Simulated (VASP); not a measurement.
# KZr (P-6m2) in VASP: single point with PBE

Aim: the single point of KZr with PBE.

Everything below comes from runs of VASP 6.6.1. Logs are shortened: lines on timing, memory, paths and dates and some standing lists are left out, and cuts for length are marked.

### Step 1. The cell of the first run

The structure is hexagonal, space group P-6m2 (No. 187). Conventional cell: a = 3.232 Å, b = 3.232 Å, c = 6.959 Å, α = 90.00°, β = 90.00°, γ = 120.00°. Within 4.3 Å of Zr (site symmetry -6m2) lie 6 Zr at 3.23 Å and 6 K at 3.95 Å. K (site symmetry -6m2) has 6 K at 3.23 Å and 6 Zr at 3.95 Å within 4.3 Å.

### Step 2. Single point, PBE

INCAR reads:

```
SYSTEM = KZr
PREC = Accurate ; ENCUT = 520
EDIFF = 1E-6 ; ISMEAR = -1
SIGMA = 0.03 ; LREAL = .False.
LASPH = .True. ; NELM = 60
ALGO = Normal ; ISIF = 2
LWAVE = .False. ; LCHARG = .False.
GGA = PE ; NBANDS = 18
```

KPOINTS reads:

```
regular mesh
0
Gamma
  12 12 6
  0 0 0
```

POSCAR reads:

```
KZr
1.0
    3.2321791257      0.0000000000      0.0000000000
   -1.6160895629      2.7991492325      0.0000000000
    0.0000000000      0.0000000000      6.9585418331
Zr K
1 1
Direct
    0.6666666667      0.3333333333      0.0000000000
    0.0000000000      0.0000000000      0.5000000000
```

Potentials or basis: VASP PAW PBE potentials, release 64 (Zr_sv, K_sv).

Command:

```console
> cat potpaw_PBE.64/Zr_sv/POTCAR potpaw_PBE.64/K_sv/POTCAR > POTCAR
> mpirun -np 1 vasp_std > vasp.out
```

OUTCAR:

```text
SYSTEM = KZr
   PREC = Accurate
   ENCUT = 520
   EDIFF = 1E-6
   ISMEAR = -1
   LREAL = .False.
   LASPH = .True.
   NELM = 60
   ISIF = 2
   GGA = PE

 ion  position               nearest neighbor table
   1  0.667  0.333  0.000-
   2  0.000  0.000  0.500-

  LATTYP: Found a hexagonal cell.
 ALAT       =     3.2321791257
 C/A-ratio  =     2.1528948621

  Lattice vectors:

 A1 = (   3.2321791257,   0.0000000000,   0.0000000000)
 A2 = (  -1.6160895629,   2.7991492325,   0.0000000000)
 A3 = (   0.0000000000,   0.0000000000,   6.9585418331)

Analysis of symmetry for initial positions (statically):
=====================================================================
 Subroutine PRICEL returns:
 Original cell was already a primitive cell.

 Routine SETGRP: Setting up the symmetry group for a
 hexagonal supercell.

 Subroutine GETGRP returns: Found 12 space group operations
 (whereof 12 operations were pure point group operations)
 out of a pool of 24 trial point group operations.

The static configuration has the point symmetry D_3h.

Analysis of symmetry for dynamics (positions and initial velocities):
=====================================================================
 Subroutine PRICEL returns:
 Original cell was already a primitive cell.

 Routine SETGRP: Setting up the symmetry group for a
 hexagonal supercell.

 Subroutine GETGRP returns: Found 12 space group operations
 (whereof 12 operations were pure point group operations)
 out of a pool of 24 trial point group operations.

The dynamic configuration has the point symmetry D_3h.

 Subroutine INISYM returns: Found 12 space group operations
 (whereof 12 operations are pure point group operations),
 and found     1 'primitive' translations

----------------------------------------------------------------------------------------

                                     Primitive cell

  volume of cell :      62.9564

  direct lattice vectors                    reciprocal lattice vectors
     3.232179126  0.000000000  0.000000000     0.309388793  0.178625703  0.000000000
    -1.616089563  2.799149233  0.000000000     0.000000000  0.357251406  0.000000000
     0.000000000  0.000000000  6.958541833     0.000000000  0.000000000  0.143708269

  length of vectors
     3.232179126  3.232179126  6.958541833     0.357251406  0.357251406  0.143708269

  position of ions in fractional coordinates (direct lattice)
     0.666666667  0.333333333  0.000000000
     0.000000000  0.000000000  0.500000000

  ion indices of the primitive-cell ions
   primitive index   ion index
                 1           1
                 2           2

----------------------------------------------------------------------------------------

 KPOINTS: regular mesh

Automatic generation of k-mesh.
 Grid dimensions read from file:
 generate k-points for:   12   12    6

 Generating k-lattice:

  Cartesian coordinates                     Fractional coordinates (reciprocal lattice)
     0.025782399  0.014885475  0.000000000     0.083333333  0.000000000  0.000000000
     0.000000000  0.029770951  0.000000000     0.000000000  0.083333333  0.000000000
     0.000000000  0.000000000  0.023951378     0.000000000  0.000000000  0.166666667

  Length of vectors
     0.029770951  0.029770951  0.023951378

  Shift w.r.t. Gamma in fractional coordinates (k-lattice)
     0.000000000  0.000000000  0.000000000

 Subroutine IBZKPT returns following result:
 ===========================================

 Found     76 irreducible k-points:

 Following reciprocal coordinates:
            Coordinates               Weight
  0.000000  0.000000  0.000000      1.000000
  0.083333  0.000000  0.000000      6.000000
  0.166667  0.000000  0.000000      6.000000
  0.250000  0.000000  0.000000      6.000000
  0.333333  0.000000  0.000000      6.000000
  0.416667 -0.000000  0.000000      6.000000
[... 16 lines left out ...]
  0.250000  0.000000  0.166667     12.000000
  0.333333  0.000000  0.166667     12.000000
 [... further k-points ...]
   k-points           NKPTS =     76   k-points in BZ     NKDIM =     76   number of bands    NBANDS=     18
   number of dos      NEDOS =    301   number of ions     NIONS =      2
   total plane-waves  NPLWV =  31104
   dimension x,y,z NGX =    24 NGY =   24 NGZ =   54
   dimension x,y,z NGXF=    48 NGYF=   48 NGZF=  108
   ions per type =               1   1
   NGX,Y,Z   is equivalent  to a cutoff of  12.34, 12.34, 12.90 a.u.
   NGXF,Y,Z  is equivalent  to a cutoff of  24.69, 24.69, 25.80 a.u.
 SYSTEM =  KZr
   PREC   = accura    normal or accurate (medium, high low for compatibility)
   ISTART =      0    job   : 0-new  1-cont  2-samecut
   ICHARG =      2    charge: 1-file 2-atom 10-const
   ISPIN  =      1    spin polarized calculation?
   LNONCOLLINEAR =      F non collinear calculations
   LSORBIT =      F    spin-orbit coupling
   LASPH  =      T    aspherical Exc in radial PAW
   ENCUT  =  520.0 eV  38.22 Ry    6.18 a.u.   6.01  6.01 12.94*2*pi/ulx,y,z
   NELM   =     60;   NELMIN=  2; NELMDL= -5     # of ELM steps
   EDIFF  = 0.1E-05   stopping-criterion for ELM
   LREAL  =      F    real-space projection
   EDIFFG = 0.1E-04   stopping-criterion for IOM
   NSW    =      0    number of steps for IOM
   IBRION =     -1    ionic relax: 0-MD 1-quasi-New 2-CG
   NFREE  =      0    steps in history (QN), initial steepest desc. (CG)
   ISIF   =      2    stress and relaxation
   ISYM   =      2    0-nonsym 1-usesym 2-fastsym
   POTIM  = 0.5000    time-step for ionic-motion
   TEBEG  =    0.0;   TEEND  =   0.0 temperature during run
   PSTRESS=    0.0 pullay stress
   NELECT =      21.0000    total number of electrons
   NUPDOWN=      -1.0000    fix difference up-down
   EMIN   =  10.00;   EMAX   =-10.00  energy-range for DOS
   EFERMI =   0.00;   METHOD = LEGACY
   ISMEAR =    -1;   SIGMA  =   0.03  broadening in eV -4-tet -1-fermi 0-gaus
   EFERMI_NEDOS =   21; number of points for ismear=-14 and -15
   IALGO  =     38    algorithm
   IMIX   =      4    mixing-type and parameters
     AMIX     =   0.40;   BMIX     =  1.00
     AMIX_MAG =   1.60;   BMIX_MAG =  1.00
  volume/ion in A,a.u.               =      31.48       212.43
  Fermi-wavevector in a.u.,A,eV,Ry     =   1.135363  2.145525 17.538575  1.289049
  Thomas-Fermi vector in A             =   2.272068
   LORBIT       =      0    0 simple, 1 ext, 2 COOP (PROOUT), +10 PAW based schemes
   GGA     = PE    functional components
   LHFCALC =     F    Hartree Fock is set to
   AEXX    =    0.0000 exact exchange contribution
   IVDW    =     0    specifies the selected vdW correction
   LEPSILON=     F    determine dielectric tensor
   LRPA    =     F    only Hartree local field effects (RPA)
 non-spin polarized calculation
  energy-cutoff  :      520.00
  volume of cell :       62.96
 maximum number of plane-waves:      1722
   NGX = 13   NGY = 13   NGZ = 25

 number of electron      21.0000000 magnetization

 Free energy of the ion-electron system (eV)
  ---------------------------------------------------
  ext. energy  EPLUGINS =         0.00000000
  ---------------------------------------------------
  free energy    TOTEN  =        -7.82858458 eV

  energy without entropy =       -7.82129249  energy(sigma->0) =       -7.82493853

 E-fermi :   4.0145     XC(G=0):  -8.9324

 val. band max:        3.9829149347   @ k =   0.3333   0.0833   0.1667
 cond. band min:       4.0187386558   @ k =   0.1667   0.1667   0.5000
 fundamental gap:      0.0358237211
 Fermi energy:         4.0145398476

 k-point     1 :       0.0000    0.0000    0.0000
  band No.  band energies     occupation
      1     -44.9694      2.00000
      2     -28.1685      2.00000
      3     -23.0491      2.00000
      4     -22.5750      2.00000
      5     -22.5750      2.00000
      6     -11.4584      2.00000
[... 10 lines left out ...]
     17       9.4559      0.00000
     18       9.4559      0.00000

 k-point     2 :       0.0833    0.0000    0.0000
  band No.  band energies     occupation
      1     -44.9640      2.00000
      2     -28.1533      2.00000
      3     -23.0427      2.00000
      4     -22.6204      2.00000
      5     -22.5854      2.00000
      6     -11.4409      2.00000
[... 10 lines left out ...]
     17       9.1597      0.00000
     18       9.6426      0.00000

 k-point     3 :       0.1667    0.0000    0.0000
  band No.  band energies     occupation
      1     -44.9493      2.00000
      2     -28.1112      2.00000
      3     -23.0251      2.00000
      4     -22.7430      2.00000
      5     -22.6136      2.00000
      6     -11.4226      2.00000
[... 10 lines left out ...]
     17       8.5490      0.00000
     18      10.1875      0.00000

 k-point     4 :       0.2500    0.0000    0.0000
  band No.  band energies     occupation
      1     -44.9291      2.00000
      2     -28.0529      2.00000
      3     -23.0009      2.00000
      4     -22.9069      2.00000
      5     -22.6519      2.00000
      6     -11.7611      2.00000
[... 10 lines left out ...]
     17       8.2204      0.00000
     18      10.9665      0.00000

 k-point     5 :       0.3333    0.0000    0.0000
  band No.  band energies     occupation
      1     -44.9088      2.00000
      2     -27.9936      2.00000
      3     -23.0669      2.00000
      4     -22.9767      2.00000
      5     -22.6898      2.00000
      6     -12.0827      2.00000
[... 10 lines left out ...]
     17       8.7025      0.00000
     18      10.8185      0.00000

 k-point     6 :       0.4167   -0.0000    0.0000
  band No.  band energies     occupation
      1     -44.8939      2.00000
      2     -27.9495      2.00000
      3     -23.1818      2.00000
      4     -22.9588      2.00000
      5     -22.7173      2.00000
      6     -12.3091      2.00000
[... 307 lines left out ...]
 k-point    21 :       0.0833    0.0000    0.1667
  band No.  band energies     occupation
      1     -44.9640      2.00000
      2     -28.1533      2.00000
      3     -23.0425      2.00000
      4     -22.6204      2.00000
      5     -22.5854      2.00000
      6     -11.4426      2.00000
[... 10 lines left out ...]
     17       9.1758      0.00000
     18       9.6544      0.00000

 k-point    22 :       0.1667    0.0000    0.1667
  band No.  band energies     occupation
      1     -44.9493      2.00000
      2     -28.1112      2.00000
      3     -23.0249      2.00000
      4     -22.7430      2.00000
      5     -22.6136      2.00000
      6     -11.4225      2.00000
[... 10 lines left out ...]
     17       8.5805      0.00000
     18      10.2007      0.00000

 k-point    23 :       0.2500    0.0000    0.1667
  band No.  band energies     occupation
      1     -44.9291      2.00000
      2     -28.0529      2.00000
      3     -23.0008      2.00000
      4     -22.9069      2.00000
      5     -22.6519      2.00000
      6     -11.7609      2.00000
[... 10 lines left out ...]
     17       8.3015      0.00000
     18      10.3710      0.00000

 k-point    24 :       0.3333    0.0000    0.1667
  band No.  band energies     occupation
      1     -44.9088      2.00000
      2     -27.9936      2.00000
      3     -23.0669      2.00000
      4     -22.9766      2.00000
      5     -22.6898      2.00000
      6     -12.0826      2.00000
[... 10 lines left out ...]
     17       8.7137      0.00000
     18      10.3361      0.00000

 [... further k-points ...]
[... 5 lines left out ...]
  --------------------------------------------------------------------------------------
  -------------------------------------------------------------------------------------
  Total       -0.1847806     -0.1847806      0.1929894      0.0000000      0.0000000      0.0000000
  in kB       -4.7024833     -4.7024833      4.9113888      0.0000000      0.0000000      0.0000000
  external PRESSURE =      -1.4978592 kB  Pullay stress =       0.0000000 kB

 VOLUME and BASIS-vectors are now :
 -----------------------------------------------------------------------------
  energy-cutoff  :      520.00
  volume of cell :       62.96
      direct lattice vectors                 reciprocal lattice vectors
     3.232179126  0.000000000  0.000000000     0.309388793  0.178625703  0.000000000
    -1.616089563  2.799149233  0.000000000     0.000000000  0.357251406  0.000000000
     0.000000000  0.000000000  6.958541833     0.000000000  0.000000000  0.143708269

 POSITION                                       TOTAL-FORCE (eV/Angst)
 -----------------------------------------------------------------------------------
      1.61609      0.93305      0.00000         0.000000     -0.000000      0.000000
      0.00000      0.00000      3.47927        -0.000000      0.000000      0.000000
 -----------------------------------------------------------------------------------
    total drift:                               -0.000000      0.000000      0.000000

  FREE ENERGIE OF THE ION-ELECTRON SYSTEM (eV)
  ---------------------------------------------------
  free  energy   TOTEN  =        -7.8285845763 eV

  energy  without entropy=       -7.8212924908  energy(sigma->0) =       -7.82493853
```

It used 87 s of CPU time on 1 thread of AMD EPYC 7R13 Processor (Zen 3), on a shared host.

Results:

```yaml
Free_energy: -7.8286 eV
Pressure: -0.1 GPa
```

Levels at points of the mesh, in eV from the Fermi level:
```csv
k point,band 7,band 8,band 9,band 10,band 11,band 12,band 13,band 14,band 15,band 16
"(0.00, 0.00, 0.00)",-15.08,-15.08,-4.10,-1.45,0.03,1.34,1.34,1.54,3.46,3.46
"(0.50, 0.00, 0.00)",-15.37,-15.20,-1.75,-0.78,0.59,1.28,1.93,2.55,2.61,5.05
"(0.00, 0.00, 0.50)",-15.08,-15.08,-3.75,-1.92,-0.36,1.34,1.34,1.98,3.44,3.44
"(0.50, 0.00, 0.50)",-15.37,-15.20,-1.77,-0.93,0.47,1.66,1.80,2.66,3.37,4.57
```
